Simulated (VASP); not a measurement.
# Sc2I with vdW-DF-cx: from relaxation to properties, part 3 of 6

Aim: relax Sc2I, then compute properties on the relaxed cell. The cell is invented: other elements were put on sites of a known structure type. It may not be a known or stable phase. The atoms of the start are displaced at random from the sites of a P-3m1 cell.

VASP 6.6.1, plane waves and PAW; the level of theory is named at each step.

Still holding for the runs below: This run has no spin polarisation. Its electron count is odd, so without a moment it is a metal by construction. The k-mesh is coarse for a metal.

So far. Step 2 (Rough relaxation of the start cell): It ends with a largest force of 0.014 eV/Å and a pressure of -0.05 GPa. Step 3 (Relaxing cell and atoms (vdW-DF-cx)): It ends with a largest force of 0.009 eV/Å and a pressure of -0.02 GPa.

## 4. Single point with fields (vdW-DF-cx)

Level of this step: vdW-DF-cx; plane waves and PAW (Sc_sv, I); invented cell (VASP).

The relaxed cell gets a fresh self-consistent run, on a basis set for its own volume, to fix the density and to check the remaining stress.

Contents of INCAR:

```
SYSTEM = Sc2I
PREC = Accurate
ENCUT = 400
EDIFF = 1E-06
NELM = 100
ISMEAR = -1
SIGMA = 0.05
LREAL = .FALSE.
ALGO = Normal
GGA = CX
AGGAC = 0
LUSE_VDW = .TRUE.
LASPH = .TRUE.
NBANDS = 20
LORBIT = 11
LWAVE = .FALSE.
LCHARG = .TRUE.
ISIF = 2
LELF = .TRUE.
LVHAR = .TRUE.
```

Contents of POSCAR:

```
Sc2I
1.0
    3.6011450400      0.0000000000      0.0000000000
   -1.8005725200      3.1186830900      0.0000000000
    0.0000000000      0.0000000000      6.8090887700
Sc I
2 1
Direct
    0.6666666670      0.3333333330      0.8310881260
    0.3333333330      0.6666666670      0.1689118740
    0.0000000000      0.0000000000      0.5000000000
```

Contents of KPOINTS:

```
Automatic mesh
0
Gamma
6 6 3
0 0 0
```

The projector-augmented-wave data sets are Sc_sv and I (PBE family, release 64).

The cell reached was symmetrised within 0.01 Å before this step, which raises the operations from 2 to 12, which the run then keeps.

Launch:

```console
$ mpirun -np 1 vasp_std
```

Output:

```text
[... set-up lines as in an earlier step ...]
 entering main loop
       N       E                     dE             d eps       ncg     rms          rms(c)
DAV:   1     0.396891311138E+03    0.39689E+03   -0.11871E+04   696   0.116E+03
DAV:   2     0.169541747614E+02   -0.37994E+03   -0.37305E+03   968   0.548E+02
DAV:   3    -0.936780118784E+01   -0.26322E+02   -0.25432E+02  1100   0.153E+02
DAV:   4    -0.103222341659E+02   -0.95443E+00   -0.94891E+00  1104   0.234E+01
DAV:   5    -0.103369812522E+02   -0.14747E-01   -0.14720E-01  1144   0.323E+00    0.888E+00
DAV:   6    -0.874548967920E+01    0.15915E+01   -0.37169E+00   924   0.210E+01    0.344E+00
DAV:   7    -0.848699598674E+01    0.25849E+00   -0.10929E+00   952   0.847E+00    0.136E+00
DAV:   8    -0.847450776827E+01    0.12488E-01   -0.12615E-01  1060   0.457E+00    0.577E-01
DAV:   9    -0.847300547479E+01    0.15023E-02   -0.16133E-02  1000   0.126E+00    0.322E-01
DAV:  10    -0.847323339599E+01   -0.22792E-03   -0.30486E-03  1112   0.690E-01    0.955E-02
DAV:  11    -0.847311240179E+01    0.12099E-03   -0.93417E-04   992   0.361E-01    0.239E-02
DAV:  12    -0.847310957199E+01    0.28298E-05   -0.34510E-05  1088   0.610E-02    0.835E-03
DAV:  13    -0.847310960830E+01   -0.36316E-07   -0.23651E-06   832   0.170E-02
   1 F= -.84731096E+01 E0= -.84591643E+01  d E =-.278907E-01
```

Run time: 33 s. Hardware: 1 MPI rank of Intel Xeon 6975P-C (Granite Rapids), shared host; peak memory 0.35 GiB.

Parts of OUTCAR (step 4):

```text
  LATTYP: Found a hexagonal cell.
 ALAT       =     3.6011450400
 C/A-ratio  =     1.8908121429

 Subroutine GETGRP returns: Found 12 space group operations
 (whereof 12 operations were pure point group operations)

The static configuration has the point symmetry D_3d.

 Found     17 irreducible k-points:

   k-points           NKPTS =     17   k-points in BZ     NKDIM =     17   number of bands    NBANDS=     20

   ENCUT  =  400.0 eV  29.40 Ry    5.42 a.u.   5.87  5.87 11.10*2*pi/ulx,y,z

   NELECT =      29.0000    total number of electrons

 E-fermi :   5.8955

 k-point     1 :       0.0000    0.0000    0.0000
  band No.  band energies     occupation
    ...
     10      -0.5456      2.00000
     11       2.4826      2.00000
     12       3.7371      2.00000
     13       3.7371      2.00000
     14       5.4482      1.99974
     15       6.8506      0.00000
     16       6.8506      0.00000
     17       7.1458      0.00000
     18       7.1458      0.00000
     19       7.3922      0.00000
    ...

 k-point     2 :       0.1667    0.0000    0.0000
  band No.  band energies     occupation
    ...
     10      -0.2887      2.00000
     11       1.9715      2.00000
     12       3.0493      2.00000
     13       3.3357      2.00000
     14       5.5159      1.99899
     15       6.6705      0.00000
     16       6.9867      0.00000
     17       7.0215      0.00000
     18       7.3519      0.00000
     19       7.4775      0.00000
    ...

Total vdW correction in eV:      4.8322495

  Total       -0.0042111     -0.0042111     -0.0177004     -0.0000000     -0.0000000      0.0000000
  in kB       -0.0882268     -0.0882268     -0.3708444     -0.0000000     -0.0000000      0.0000000
  external PRESSURE =      -0.1824327 kB  Pullay stress =       0.0000000 kB

  energy-cutoff  :      400.00
  volume of cell :       76.47
      direct lattice vectors                 reciprocal lattice vectors
     3.601145040  0.000000000  0.000000000     0.277689454  0.160324081  0.000000000
    -1.800572520  3.118683090  0.000000000     0.000000000  0.320648162  0.000000000
     0.000000000  0.000000000  6.809088770     0.000000000  0.000000000  0.146862529

 POSITION                                       TOTAL-FORCE (eV/Angst)
 -----------------------------------------------------------------------------------
      1.80057      1.03956      5.65895         0.000000     -0.000000      0.025937
     -0.00000      2.07912      1.15014         0.000000      0.000000     -0.025937
      0.00000      0.00000      3.40454        -0.000000      0.000000      0.000000
 -----------------------------------------------------------------------------------
    total drift:                                0.000000      0.000000      0.000000

  FREE ENERGIE OF THE ION-ELECTRON SYSTEM (eV)
  ---------------------------------------------------
  free  energy   TOTEN  =        -8.4731096083 eV

  energy  without entropy=       -8.4452189429  energy(sigma->0) =       -8.45916428

Total vdW correction in eV:      4.8322004

 total charge
# of ion       s       p       d       tot
------------------------------------------
    1        2.229   6.091   1.027   9.347
    2        2.229   6.091   1.027   9.347
    3        1.503   2.823   0.052   4.378
--------------------------------------------------
tot          5.962  15.005   2.105  23.073

[... 1 part as in an earlier step ...]

[... 7 further parts left out ...]
```

This step gave:

| Item | Value |
| --- | --- |
| SCF cycles | 13 |
| irreducible k-points | 17 |
| symmetry operations | 12 |
| Fermi energy | 5.896 eV |
| pressure | -0.01824 GPa |

Valence electrons inside each PAW sphere by angular momentum. Sphere charges, by row:

```csv
atom,s (e),p (e),d (e),tot (e)
Sc1,2.229,6.091,1.027,9.347
Sc2,2.229,6.091,1.027,9.347
I3,1.503,2.823,0.052,4.378
```

Electrostatic potential energy in the ac plane at fractional y = 0.000, with atoms of I within 0.2 Å of it. With pseudopotentials it is smooth inside the atoms' cores, unlike the true potential.

Values in eV, 24 rows by 14 columns, each cell a mean:
```
  4   4   4   2   1   0  -1  -1  -1   0   1   3   4   4
  4   4   3   2   0  -1  -3  -3  -2  -1   1   2   3   4
  3   3   2   1  -1  -3  -5  -6  -5  -3  -1   1   2   3
  3   2   1   0  -2  -5  -7  -8  -6  -4  -2   0   2   2
  2   2   1  -1  -2  -5  -7  -7  -6  -4  -2   0   1   2
  1   1   0  -1  -2  -3  -5  -5  -4  -3  -2   0   1   1
 -1  -1  -1  -1  -1  -2  -3  -3  -2  -2  -1  -1  -1  -1
 -7  -6  -4  -2  -1  -1  -1  -1  -1  -1  -1  -3  -4  -6
-34 -28 -16  -6  -2  -1   0   0   0  -1  -3  -8 -19 -30
-77 -69 -48 -19  -6  -1   1   1   0  -2  -7 -27 -54 -71
-90 -88 -72 -36 -10  -2   1   1   0  -3 -14 -49 -78 -89
-91 -91 -82 -47 -15  -3   0   1   0  -4 -20 -60 -86 -91
-91 -91 -78 -42 -13  -3   1   1   0  -4 -17 -55 -83 -91
-84 -76 -56 -24  -7  -1   1   1   0  -2  -8 -34 -62 -78
-50 -42 -25  -9  -3  -1   0   1   0  -1  -4 -13 -30 -45
-12  -9  -6  -3  -1  -1   0   0   0  -1  -2  -4  -6 -10
 -2  -2  -1  -1  -1  -1  -2  -2  -2  -1  -1  -1  -2  -2
  1   1   0   0  -2  -3  -4  -4  -4  -3  -1   0   0   1
  2   1   1  -1  -2  -4  -6  -7  -6  -4  -2   0   1   2
  2   2   1   0  -2  -5  -7  -8  -6  -4  -2   0   1   2
  3   3   2   0  -2  -4  -6  -7  -5  -3  -1   1   2   3
  4   3   3   1   0  -2  -4  -4  -3  -2   0   2   3   4
  4   4   3   2   1   0  -1  -2  -1   0   1   3   4   4
  4   4   4   3   2   0  -1  -1   0   1   2   3   4   4
```
Columns run along a (3.6 Å; values clipped at the 3rd and 97th percentile), rows up along c (6.8 Å). Atoms in or near the plane, at fractional coordinates: I at (0.00, 0.50).

ELF in the ac plane at fractional y = 0.000, with atoms of I within 0.2 Å of it. It is the smooth field of the valence electrons, not physical close to the nuclei.

Ten even steps from '_' (0.05) to '@' (0.87), each cell a mean:
```
%%##**++--::......::--++####
##**++--::..______..::==++**
++==--::..__......__..::====
--::::..____......____..::::
......______......______....
::::..________________..::::
++++==--..__________..--++++
%%%%%%##==..______::++##%%%%
@@@@@@@@##==..__::++%%@@@@@@
%%@@@@@@@@**::..--##@@@@@@@@
##%%@@@@@@##::..--%%@@@@@@##
++**@@@@@@##::..==%%@@@@%%**
**##@@@@@@##::..==%%@@@@%%##
%%@@@@@@@@**::..--##@@@@@@%%
@@@@@@@@%%++..__::**%%@@@@@@
@@@@%%##++::____..--**%%%%@@
##****==::________..::++****
----::..______________..::--
......________..________....
::::..______......____....::
====--....__......__..::--==
****==--....______....--++**
####**==--........::--++**##
%%####++==::....::--==**##%%
```
Columns run along a (3.6 Å), rows up along c (6.8 Å). Atoms in or near the plane, at fractional coordinates: I at (0.00, 0.50).

Valence density in the ac plane at fractional y = 0.000, with atoms of I within 0.2 Å of it. It is the smooth field of the valence electrons, not physical close to the nuclei.

Values in e/Å³, 24 rows by 14 columns, each cell a mean:
```
 0.09  0.09  0.10  0.11  0.11  0.12  0.13  0.14  0.13  0.12  0.11  0.10  0.10  0.09
 0.09  0.09  0.10  0.11  0.12  0.14  0.16  0.17  0.16  0.13  0.12  0.10  0.09  0.09
 0.08  0.09  0.09  0.10  0.13  0.17  0.22  0.24  0.21  0.16  0.12  0.10  0.09  0.09
 0.08  0.08  0.09  0.10  0.13  0.19  0.26  0.29  0.24  0.17  0.12  0.09  0.08  0.08
 0.08  0.08  0.09  0.10  0.12  0.17  0.22  0.24  0.21  0.15  0.11  0.09  0.09  0.08
 0.11  0.11  0.11  0.10  0.11  0.12  0.15  0.16  0.14  0.12  0.10  0.10  0.11  0.11
 0.21  0.20  0.17  0.14  0.12  0.10  0.10  0.10  0.10  0.11  0.12  0.15  0.18  0.20
 0.41  0.38  0.32  0.23  0.17  0.12  0.09  0.08  0.09  0.13  0.18  0.26  0.34  0.39
 0.64  0.62  0.54  0.39  0.25  0.15  0.10  0.09  0.11  0.18  0.28  0.44  0.56  0.63
 0.55  0.64  0.70  0.58  0.38  0.21  0.12  0.10  0.14  0.25  0.42  0.64  0.70  0.61
-0.02  0.26  0.62  0.68  0.47  0.26  0.14  0.12  0.16  0.30  0.52  0.70  0.55  0.18
-0.58 -0.14  0.47  0.70  0.52  0.28  0.15  0.12  0.18  0.34  0.57  0.68  0.34 -0.28
-0.30  0.06  0.55  0.69  0.50  0.27  0.15  0.12  0.17  0.32  0.55  0.70  0.45 -0.05
 0.44  0.57  0.70  0.61  0.40  0.22  0.13  0.11  0.15  0.26  0.45  0.67  0.68  0.53
 0.68  0.68  0.62  0.46  0.30  0.17  0.11  0.09  0.12  0.20  0.33  0.52  0.64  0.68
 0.48  0.45  0.38  0.27  0.19  0.12  0.09  0.08  0.10  0.14  0.20  0.31  0.40  0.46
 0.26  0.24  0.21  0.16  0.13  0.10  0.09  0.09  0.09  0.11  0.13  0.18  0.22  0.25
 0.13  0.13  0.12  0.11  0.11  0.11  0.13  0.14  0.12  0.11  0.11  0.11  0.12  0.13
 0.09  0.09  0.09  0.10  0.11  0.15  0.20  0.22  0.19  0.14  0.11  0.09  0.09  0.09
 0.08  0.08  0.09  0.10  0.13  0.19  0.26  0.28  0.24  0.17  0.12  0.09  0.08  0.08
 0.08  0.08  0.09  0.10  0.13  0.18  0.24  0.26  0.22  0.17  0.12  0.10  0.09  0.08
 0.09  0.09  0.09  0.11  0.12  0.15  0.18  0.19  0.17  0.14  0.12  0.10  0.09  0.09
 0.09  0.09  0.10  0.11  0.11  0.13  0.14  0.14  0.14  0.12  0.11  0.10  0.10  0.09
 0.09  0.10  0.10  0.11  0.11  0.12  0.13  0.13  0.13  0.12  0.11  0.10  0.10  0.09
```
Columns run along a (3.6 Å), rows up along c (6.8 Å). Atoms in or near the plane, at fractional coordinates: I at (0.00, 0.50).

In this run the pressure is -0.02 GPa, small enough to go on.

## 5. Band structure (vdW-DF-cx)

The mesh alone shows little of the dispersion and can miss band extrema, so KPOINTS_OPT adds a path through the symmetry points after the self-consistent cycle.

Edit INCAR of step 4 so:

```diff
@@ -13,8 +13,5 @@
 LASPH = .TRUE.
-NBANDS = 20
+NBANDS = 27
 LORBIT = 11
 LWAVE = .FALSE.
-LCHARG = .TRUE.
-ISIF = 2
-LELF = .TRUE.
-LVHAR = .TRUE.
+LCHARG = .FALSE.
```

POSCAR is that of step 4.

KPOINTS is that of step 4.

Contents of KPOINTS_OPT:

```
Line mode
16
Line-mode
Reciprocal
  0.00000000   0.00000000   0.00000000 GAMMA
  0.50000000   0.00000000   0.00000000 M

  0.50000000   0.00000000   0.00000000 M
  0.33333333   0.33333333   0.00000000 K

  0.33333333   0.33333333   0.00000000 K
  0.00000000   0.00000000   0.00000000 GAMMA

  0.00000000   0.00000000   0.00000000 GAMMA
  0.00000000   0.00000000   0.50000000 A

  0.00000000   0.00000000   0.50000000 A
  0.50000000   0.00000000   0.50000000 L

  0.50000000   0.00000000   0.50000000 L
  0.33333333   0.33333333   0.50000000 H

  0.33333333   0.33333333   0.50000000 H
  0.00000000   0.00000000   0.50000000 A

  0.50000000   0.00000000   0.50000000 L
  0.50000000   0.00000000   0.00000000 M

  0.33333333   0.33333333   0.00000000 K
  0.33333333   0.33333333   0.50000000 H
```

Launch:

```console
$ mpirun -np 1 vasp_std
```

Output:

```text
[... set-up lines as in an earlier step ...]
 entering main loop
       N       E                     dE             d eps       ncg     rms          rms(c)
DAV:   1     0.334941387537E+03    0.33494E+03   -0.11503E+04   934   0.853E+02
DAV:   2     0.100896787653E+02   -0.32485E+03   -0.31513E+03   918   0.365E+02
DAV:   3    -0.964936888330E+01   -0.19739E+02   -0.18657E+02  1414   0.983E+01
DAV:   4    -0.103258026800E+02   -0.67643E+00   -0.67219E+00  1422   0.155E+01
DAV:   5    -0.103369505175E+02   -0.11148E-01   -0.11145E-01  1385   0.218E+00    0.888E+00
DAV:   6    -0.874743801369E+01    0.15895E+01   -0.26031E+00  1268   0.156E+01    0.341E+00
DAV:   7    -0.848749613923E+01    0.25994E+00   -0.71085E-01  1283   0.571E+00    0.139E+00
DAV:   8    -0.847386644791E+01    0.13630E-01   -0.76842E-02  1316   0.316E+00    0.520E-01
DAV:   9    -0.847313264189E+01    0.73381E-03   -0.97586E-03  1277   0.886E-01    0.264E-01
DAV:  10    -0.847319672833E+01   -0.64086E-04   -0.25734E-03  1286   0.499E-01    0.102E-01
DAV:  11    -0.847310733481E+01    0.89394E-04   -0.50668E-04  1283   0.235E-01    0.155E-02
DAV:  12    -0.847310983123E+01   -0.24964E-05   -0.23716E-05  1179   0.385E-02    0.840E-03
DAV:  13    -0.847310948488E+01    0.34635E-06   -0.69472E-07   672   0.812E-03
   1 F= -.84731095E+01 E0= -.84591639E+01  d E =-.278911E-01
 Start KPOINTS_OPT (optional k-point list driver)
k-point batch [1-17\144]
       N       E                     dE             ncg
DAV:   1    -0.168479659720E+04   -0.92738E+04      958
DAV:   2    -0.702032056981E+04   -0.53355E+04      918
DAV:   3    -0.732894292506E+04   -0.30862E+03     1346
DAV:   4    -0.734242295968E+04   -0.13480E+02     1460
DAV:   5    -0.734253557502E+04   -0.11262E+00     1305
DAV:   6    -0.734254057789E+04   -0.50029E-02     1412
DAV:   7    -0.734254066496E+04   -0.87070E-04     1385
DAV:   8    -0.734254066798E+04   -0.30195E-05     1052
DAV:   9    -0.734254066816E+04   -0.17596E-06      652
[...]
k-point batch [137-144\144]
       N       E                     dE             ncg
DAV:   1     0.760067001770E+04   -0.82525E+04      432
DAV:   2     0.497207486346E+04   -0.26286E+04      432
DAV:   3     0.484558686849E+04   -0.12649E+03      613
DAV:   4     0.484108778223E+04   -0.44991E+01      680
DAV:   5     0.484104219818E+04   -0.45584E-01      616
DAV:   6     0.484103974209E+04   -0.24561E-02      656
DAV:   7     0.484103970377E+04   -0.38311E-04      632
DAV:   8     0.484103970216E+04   -0.16166E-05      496
DAV:   9     0.484103970209E+04   -0.63918E-07      288
```

Run time: 69 s. Hardware: 1 MPI rank; peak memory 0.37 GiB.

OUTCAR, selected parts (step 5):

```text
   k-points           NKPTS =     17   k-points in BZ     NKDIM =     17   number of bands    NBANDS=     27

   NELECT =      29.0000    total number of electrons

 E-fermi :   5.8956

 k-point     1 :       0.0000    0.0000    0.0000
  band No.  band energies     occupation
    ...
     10      -0.5457      2.00000
     11       2.4827      2.00000
     12       3.7370      2.00000
     13       3.7370      2.00000
     14       5.4482      1.99974
     15       6.8507      0.00000
     16       6.8507      0.00000
     17       7.1459      0.00000
     18       7.1459      0.00000
     19       7.3923      0.00000
    ...

Total vdW correction in eV:      4.8322462

  Total       -0.0078357     -0.0078357     -0.0193565      0.0000000     -0.0000000      0.0000000
  in kB       -0.1641679     -0.1641679     -0.4055427      0.0000000     -0.0000000      0.0000000
  external PRESSURE =      -0.2446262 kB  Pullay stress =       0.0000000 kB

 POSITION                                       TOTAL-FORCE (eV/Angst)
 -----------------------------------------------------------------------------------
      1.80057      1.03956      5.65895        -0.000000      0.000000      0.025300
     -0.00000      2.07912      1.15014         0.000000     -0.000000     -0.025300
      0.00000      0.00000      3.40454         0.000000      0.000000      0.000000
 -----------------------------------------------------------------------------------
    total drift:                                0.000000      0.000000      0.000000

  FREE ENERGIE OF THE ION-ELECTRON SYSTEM (eV)
  ---------------------------------------------------
  free  energy   TOTEN  =        -8.4731094849 eV

  energy  without entropy=       -8.4452184019  energy(sigma->0) =       -8.45916394

Total vdW correction in eV:      4.8322193

[... 8 parts as in an earlier step ...]

[... 8 further parts left out ...]
```

Spin-orbit coupling is off here; with elements this heavy it splits and shifts levels by tenths of an eV or more.

Numbers from this step:

```
bands    : 27
pressure : -0.02446 GPa
```

Electronic bands along the path, in eV, zero at the Fermi level; # counts the bands kept:

| point | #3 | #4 | #5 | #6 | #7 | #8 | #9 | #10 |
| --- | --- | --- | --- | --- | --- | --- | --- | --- |
| Γ | -2.16 | -2.16 | -0.45 | 0.96 | 0.96 | 1.25 | 1.25 | 1.50 |
| 0.53 of the way | -2.97 | -2.26 | -0.41 | 0.39 | 1.11 | 1.35 | 1.42 | 1.78 |
| M | -3.49 | -1.24 | -0.35 | -0.34 | 0.91 | 1.51 | 1.68 | 1.99 |
| 0.47 of the way | -4.54 | -0.96 | -0.24 | -0.16 | 0.64 | 1.13 | 1.35 | 2.37 |
| K | -5.04 | -0.62 | -0.08 | -0.08 | 0.59 | 0.59 | 1.26 | 2.49 |
| 0.53 of the way | -3.42 | -2.23 | -0.30 | 0.39 | 1.17 | 1.26 | 1.43 | 1.51 |
| Γ | -2.16 | -2.16 | -0.45 | 0.96 | 0.96 | 1.25 | 1.25 | 1.50 |
| 0.47 of the way | -2.18 | -2.18 | -0.70 | 1.03 | 1.03 | 1.32 | 1.32 | 1.60 |
| A | -2.21 | -1.80 | -1.50 | 1.02 | 1.02 | 1.67 | 1.67 | 1.74 |
| 0.47 of the way | -2.84 | -1.61 | -0.78 | 0.24 | 0.84 | 1.25 | 1.43 | 1.78 |
| L | -3.46 | -1.28 | -0.68 | -0.16 | 0.84 | 1.01 | 1.03 | 2.91 |
| 0.47 of the way | -4.54 | -1.02 | -0.58 | -0.17 | 1.02 | 1.08 | 1.52 | 2.38 |
| H | -5.07 | -0.48 | -0.42 | -0.42 | 1.15 | 1.15 | 1.49 | 2.71 |
| 0.53 of the way | -3.45 | -1.53 | -0.57 | 0.11 | 0.73 | 1.22 | 1.69 | 1.93 |
| A | -2.21 | -1.80 | -1.50 | 1.02 | 1.02 | 1.67 | 1.67 | 1.74 |
| jump to L | -3.46 | -1.28 | -0.68 | -0.16 | 0.84 | 1.01 | 1.03 | 2.91 |
| 0.53 of the way | -3.48 | -1.24 | -0.53 | -0.29 | 0.99 | 1.18 | 1.27 | 2.42 |
| M | -3.49 | -1.24 | -0.35 | -0.34 | 0.91 | 1.51 | 1.68 | 1.99 |
| jump to K | -5.04 | -0.62 | -0.08 | -0.08 | 0.59 | 0.59 | 1.26 | 2.49 |
| 0.47 of the way | -5.05 | -0.56 | -0.27 | -0.27 | 0.87 | 0.87 | 1.35 | 2.51 |
| H | -5.07 | -0.48 | -0.42 | -0.42 | 1.15 | 1.15 | 1.49 | 2.71 |

Of the projections kept (Sc, I), the largest for each band there; the rest of the weight can lie on other orbitals:

```
point      #3       #4       #5       #6       #7       #8       #9      #10
    Γ  I 0.91   I 0.91  Sc 0.92  Sc 0.98  Sc 0.98  Sc 0.98  Sc 0.98  Sc 0.93
    M  I 0.89  Sc 0.96  Sc 0.98  Sc 0.93  Sc 0.79  Sc 1.00  Sc 0.94  Sc 0.85
    K  I 0.83  Sc 0.99  Sc 0.97  Sc 0.97  Sc 0.90  Sc 0.90  Sc 0.94  Sc 0.98
    Γ  I 0.91   I 0.91  Sc 0.92  Sc 0.98  Sc 0.98  Sc 0.98  Sc 0.98  Sc 0.93
    A  I 0.87  Sc 0.63  Sc 0.95  Sc 0.99  Sc 0.99  Sc 0.89  Sc 0.89  Sc 1.00
    L  I 0.91  Sc 0.95  Sc 0.97  Sc 1.00  Sc 0.90  Sc 0.98  Sc 0.89  Sc 1.00
```

There is no gap at this level.

[end of part 3 of 6]

[Lines on the potential files, build, host, timing and source positions are cut from VASP's logs without a mark.]

[Logs are printed without paths, hosts, clocks, repeated set-up lines and the standing remarks that a program may print on its own settings, such as how far it seeks lower states.]

[Hosts, paths, dates, database ids (printed as entryN), source tags and the programs' standing remarks are cut or masked in the printed files.]

[A measured line is paired with the nearest computed mode of its activity, which favours agreement.]

[In band tables of VASP the shares of atoms and orbitals are scaled to a sum of 1 inside the atoms' spheres.]
